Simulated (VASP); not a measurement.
These are PBE GGA, VASP's PBE PAW potentials (set 64) (plane waves; VASP 6.6.1) values and carry that method's errors.

VASP ran on this input.

POSCAR:
```
SrSe
1
    0.0000000000     3.1200000000     3.1200000000
    3.1200000000     0.0000000000     3.1200000000
    3.1200000000     3.1200000000     0.0000000000
Sr Se
1 1
Direct
  0.0000000000   0.0000000000   0.0000000000
  0.5000000000   0.5000000000   0.5000000000
```

### KPOINTS
```
kpoints
0
gamma
7 7 7
0 0 0
```

**INCAR**
```
# general
SYSTEM =SrSe
PREC   =Accurate
ENCUT  =400
LREAL  =.FALSE.
LASPH  =.TRUE.

# electronic loop
EDIFF  =1E-6
NELM   =100
ALGO   =Normal
LMAXMIX=4

# smearing
ISMEAR =0
SIGMA  =0.05

# functional
GGA    =PE

# ions
IBRION =2
NSW    =60
ISIF   =3
EDIFFG =-0.01

# output
LWAVE  =.FALSE.
LCHARG =.FALSE.
```

POTCAR, in this order: Sr_sv Se (PBE.64 set). Program: vasp_std.

What VASP printed:

File OUTCAR:
```
 ion  position               nearest neighbor table
   1  0.000  0.000  0.000-   2 3.12   2 3.12   2 3.12   2 3.12   2 3.12   2 3.12
   2  0.500  0.500  0.500-   1 3.12   1 3.12   1 3.12   1 3.12   1 3.12   1 3.12
  LATTYP: Found a face centered cubic cell.
 ALAT       =     6.2400000000
 Subroutine PRICEL returns:
 Original cell was already a primitive cell.
 Subroutine GETGRP returns: Found 48 space group operations
The static configuration has the point symmetry O_h .
The dynamic configuration has the point symmetry O_h .
 Subroutine INISYM returns: Found 48 space group operations
 Subroutine IBZKPT returns following result:
 Found     20 irreducible k-points:

 Following reciprocal coordinates:
            Coordinates               Weight
  0.000000  0.000000  0.000000      1.000000
  0.142857  0.000000  0.000000      8.000000
  0.285714  0.000000  0.000000      8.000000
  0.428571  0.000000  0.000000      8.000000
  0.142857  0.142857  0.000000      6.000000
  0.285714  0.142857  0.000000     24.000000
  0.428571  0.142857  0.000000     24.000000
 -0.428571  0.142857  0.000000     24.000000
 -0.285714  0.142857  0.000000     24.000000
 -0.142857  0.142857  0.000000     12.000000
  0.285714  0.285714  0.000000      6.000000
  0.428571  0.285714  0.000000     24.000000
 -0.428571  0.285714  0.000000     24.000000
 -0.285714  0.285714  0.000000     12.000000
  0.428571  0.428571  0.000000      6.000000
 -0.428571  0.428571  0.000000     12.000000
  0.428571  0.285714  0.142857     24.000000
 -0.428571  0.285714  0.142857     48.000000
 -0.428571  0.428571  0.142857     24.000000
 -0.285714  0.428571  0.142857     24.000000
   k-points           NKPTS =     20   k-points in BZ     NKDIM =     20   number of bands    NBANDS=     12
   number of dos      NEDOS =    301   number of ions     NIONS =      2
   total plane-waves  NPLWV =  27000
   dimension x,y,z NGX =    30 NGY =   30 NGZ =   30
   dimension x,y,z NGXF=    60 NGYF=   60 NGZF=   60
   ions per type =               1   1
   PREC   = accura    normal or accurate (medium, high low for compatibility)
   ISTART =      0    job   : 0-new  1-cont  2-samecut
   ICHARG =      2    charge: 1-file 2-atom 10-const
   ISPIN  =      1    spin polarized calculation?
   LNONCOLLINEAR =      F non collinear calculations
   LSORBIT =      F    spin-orbit coupling
   INIWAV =      1    electr: 0-lowe 1-rand  2-diag
   ENCUT  =  400.0 eV  29.40 Ry    5.42 a.u.   7.20  7.20  7.20*2*pi/ulx,y,z
   NELM   =    100;   NELMIN=  2; NELMDL= -5     # of ELM steps
   EDIFF  = 0.1E-05   stopping-criterion for ELM
   LREAL  =      F    real-space projection
   NLSPLINE    = F    spline interpolate recip. space projectors
   LMAXMIX     =    4 max onsite mixed and CHGCAR
   VOSKOWN=      0    Vosko Wilk Nusair interpolation
   EDIFFG = -.1E-01   stopping-criterion for IOM
   NSW    =     60    number of steps for IOM
   NBLOCK =      1;   KBLOCK =     60    inner block; outer block
   IBRION =      2    ionic relax: 0-MD 1-quasi-New 2-CG
   NFREE  =      1    steps in history (QN), initial steepest desc. (CG)
   ISIF   =      3    stress and relaxation
   ISYM   =      2    0-nonsym 1-usesym 2-fastsym
   TEIN   =    0.0    initial temperature
   TEBEG  =    0.0;   TEEND  =   0.0 temperature during run
   SMASS  =  -3.00    Nose mass-parameter (am)
   PSTRESS=    0.0 pullay stress
   NELECT =      16.0000    total number of electrons
   EFERMI =   0.00;   METHOD = LEGACY
   ISMEAR =     0;   SIGMA  =   0.05  broadening in eV -4-tet -1-fermi 0-gaus
   IALGO  =     38    algorithm
   LDIAG  =      T    sub-space diagonalisation (order eigenvalues)
   IMIX   =      4    mixing-type and parameters
     AMIX     =   0.40;   BMIX     =  1.00
     AMIX_MAG =   1.60;   BMIX_MAG =  1.00
...
```

**OSZICAR**
```
       N       E                     dE             d eps       ncg     rms          rms(c)
DAV:   1     0.677816714533E+02    0.67782E+02   -0.64980E+03   480   0.977E+02
DAV:   2    -0.541340680456E+01   -0.73195E+02   -0.69162E+02   572   0.198E+02
DAV:   3    -0.931280557551E+01   -0.38994E+01   -0.38709E+01   660   0.432E+01
DAV:   4    -0.949483893256E+01   -0.18203E+00   -0.18193E+00   732   0.870E+00
DAV:   5    -0.949649256451E+01   -0.16536E-02   -0.16536E-02   640   0.944E-01    0.158E+01
DAV:   6    -0.926293507639E+01    0.23356E+00   -0.47193E-01   576   0.363E+00    0.101E+01
DAV:   7    -0.926595521141E+01   -0.30201E-02   -0.33553E-01   676   0.355E+00    0.184E+00
DAV:   8    -0.926236456745E+01    0.35906E-02   -0.50139E-02   580   0.116E+00    0.400E-01
DAV:   9    -0.926260568177E+01   -0.24111E-03   -0.16442E-03   608   0.300E-01    0.143E-01
DAV:  10    -0.926295414957E+01   -0.34847E-03   -0.31855E-04   556   0.131E-01    0.200E-02
DAV:  11    -0.926297845091E+01   -0.24301E-04   -0.32989E-05   656   0.367E-02    0.260E-02
DAV:  12    -0.926298117583E+01   -0.27249E-05   -0.54844E-06   584   0.153E-02    0.733E-03
DAV:  13    -0.926298121471E+01   -0.38878E-07   -0.32458E-07   412   0.405E-03
   1 F= -.92629812E+01 E0= -.92629812E+01  d E =-.926298E+01
       N       E                     dE             d eps       ncg     rms          rms(c)
DAV:   1    -0.936228029993E+01   -0.99299E-01   -0.22754E+00   528   0.118E+01    0.248E+00
DAV:   2    -0.929382954331E+01    0.68451E-01   -0.18929E-01   600   0.344E+00    0.113E+00
DAV:   3    -0.926956044160E+01    0.24269E-01   -0.47202E-02   824   0.149E+00    0.968E-01
DAV:   4    -0.926906781095E+01    0.49263E-03   -0.69956E-03   820   0.496E-01    0.556E-01
DAV:   5    -0.926974684173E+01   -0.67903E-03   -0.47662E-03   796   0.377E-01    0.104E-01
DAV:   6    -0.926971366852E+01    0.33173E-04   -0.11611E-04   728   0.753E-02    0.474E-02
DAV:   7    -0.926971247177E+01    0.11967E-05   -0.13998E-05   696   0.198E-02    0.219E-02
DAV:   8    -0.926971160950E+01    0.86227E-06   -0.80287E-07   392   0.948E-03
   2 F= -.92697116E+01 E0= -.92697116E+01  d E =-.673039E-02
       N       E                     dE             d eps       ncg     rms          rms(c)
DAV:   1    -0.927270840210E+01   -0.29959E-02   -0.66258E-02   540   0.202E+00    0.383E-01
DAV:   2    -0.927063287366E+01    0.20755E-02   -0.51936E-03   608   0.587E-01    0.177E-01
DAV:   3    -0.926991343394E+01    0.71944E-03   -0.18536E-03   784   0.291E-01    0.134E-01
DAV:   4    -0.926994747417E+01   -0.34040E-04   -0.99434E-05   912   0.619E-02    0.752E-02
DAV:   5    -0.926997875891E+01   -0.31285E-04   -0.12548E-04   792   0.607E-02    0.964E-03
DAV:   6    -0.926997711215E+01    0.16468E-05   -0.32901E-06   636   0.134E-02    0.599E-03
DAV:   7    -0.926997698852E+01    0.12363E-06   -0.38097E-07   304   0.376E-03
   3 F= -.92699770E+01 E0= -.92699770E+01  d E =-.699577E-02
```

### OUTCAR
```
------------------------ aborting loop because EDIFF is reached ----------------------------------------
  FORCE on cell =-STRESS in cart. coord.  units (eV):
  Direction    XX          YY          ZZ          XY          YZ          ZX
  --------------------------------------------------------------------------------------
  Total        0.0041227      0.0041227      0.0041227      0.0000000      0.0000000      0.0000000
  in kB        0.1056309      0.1056309      0.1056309      0.0000000      0.0000000      0.0000000
  external PRESSURE =       0.1056309 kB  Pullay stress =       0.0000000 kB
  volume of cell :       62.53
      direct lattice vectors                 reciprocal lattice vectors
    -0.000000000  3.150337414  3.150337414    -0.158713158  0.158713158  0.158713158
     3.150337414 -0.000000000  3.150337414     0.158713158 -0.158713158  0.158713158
     3.150337414  3.150337414 -0.000000000     0.158713158  0.158713158 -0.158713158
 POSITION                                       TOTAL-FORCE (eV/Angst)
 -----------------------------------------------------------------------------------
     -0.00000      0.00000      0.00000        -0.000000     -0.000000     -0.000000
      3.15034      3.15034      3.15034         0.000000      0.000000      0.000000
 -----------------------------------------------------------------------------------
    total drift:                               -0.000000      0.000000      0.000000
  FREE ENERGIE OF THE ION-ELECTRON SYSTEM (eV)
  ---------------------------------------------------
  free  energy   TOTEN  =        -9.2699769885 eV

  energy  without entropy=       -9.2699769885  energy(sigma->0) =       -9.26997699

 reached required accuracy - stopping structural energy minimisation
```
(Selected blocks of OUTCAR.)

CONTCAR:
```
SrSe
   1.00000000000000
    -0.0000000000000000    3.1503374138532259    3.1503374138532259
     3.1503374138532259   -0.0000000000000000    3.1503374138532259
     3.1503374138532259    3.1503374138532259   -0.0000000000000000
  Sr              Se
     1     1
Direct
     0.0000000000000000    0.0000000000000000    0.0000000000000000
     0.5000000000000000    0.5000000000000000    0.5000000000000000
```

Energy and stress use the plane-wave basis of the starting cell.

The compound is SrSe in the rock salt structure. This run relaxes it. Symmetry was kept, so distortions that lower it aren't found.
